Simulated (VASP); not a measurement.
A convergence study with VASP on Gd (hcp): one setting is varied, all else stays as given below, so the limit is that of these other settings.

```
CELL_PARAMETERS angstrom
      1.81500    -3.14367     0.00000
      1.81500     3.14367     0.00000
      0.00000     0.00000     5.78000
ATOMIC_POSITIONS crystal
  Gd 0.33333 0.66667 0.25000
  Gd 0.66667 0.33333 0.75000
```

These are PBE GGA, VASP's PBE PAW potentials (set 64) (plane waves; VASP 6.6.1) values and carry that method's errors. The tightest run used: 550 eV cut-off, 17×17×9 Monkhorst-Pack mesh, first-order Methfessel-Paxton smearing of 0.10 eV, potentials Gd_3.

The 4f electrons are frozen in the core of the lanthanide potential, so the 4f levels and their magnetism are missing, though real Gd is a ferromagnetic metal with large 4f moments.

The settings run are 1×1×1 mesh; 2×2×1 mesh; 3×3×2 mesh; 4×4×2 mesh; 5×5×3 mesh; 6×6×3 mesh; 7×7×4 mesh; 8×8×4 mesh; 9×9×5 mesh; 10×10×5 mesh; 11×11×6 mesh; 12×12×6 mesh; 13×13×7 mesh; 14×14×8 mesh; 15×15×8 mesh; 16×16×9 mesh; 17×17×9 mesh. From which on does the energy per atom stay within 0.01 eV/atom of the tightest run?

From 7×7×4 mesh on: it is off by 0.0068 there and by no more than 0.01 in any finer run, while 6×6×3 mesh is off by 0.0114.
```csv
setting,E (eV/atom),pressure (GPa),irreducible k-points,difference judged (eV/atom)
1×1×1 mesh,-5.1782,24.99,1,0.5979
2×2×1 mesh,-4.4302,1.28,2,0.1501
3×3×2 mesh,-4.6237,-1.21,3,0.0434
4×4×2 mesh,-4.5976,-0.01,6,0.0173
5×5×3 mesh,-4.5561,-0.02,10,0.0242
6×6×3 mesh,-4.5917,-0.72,24,0.0114
7×7×4 mesh,-4.5871,-0.30,16,0.0068
8×8×4 mesh,-4.5878,-0.35,40,0.0075
9×9×5 mesh,-4.5857,-0.18,36,0.0054
10×10×5 mesh,-4.5830,-0.22,90,0.0027
11×11×6 mesh,-4.5809,-0.23,48,0.0006
12×12×6 mesh,-4.5811,-0.24,126,0.0008
13×13×7 mesh,-4.5797,-0.17,84,0.0006
14×14×8 mesh,-4.5803,-0.15,224,0.0000
15×15×8 mesh,-4.5798,-0.16,108,0.0005
16×16×9 mesh,-4.5802,-0.17,360,0.0001
17×17×9 mesh,-4.5803,-0.17,165,0.0000
```

The material is elemental Gd in the hcp structure. The cell was not relaxed at this level.
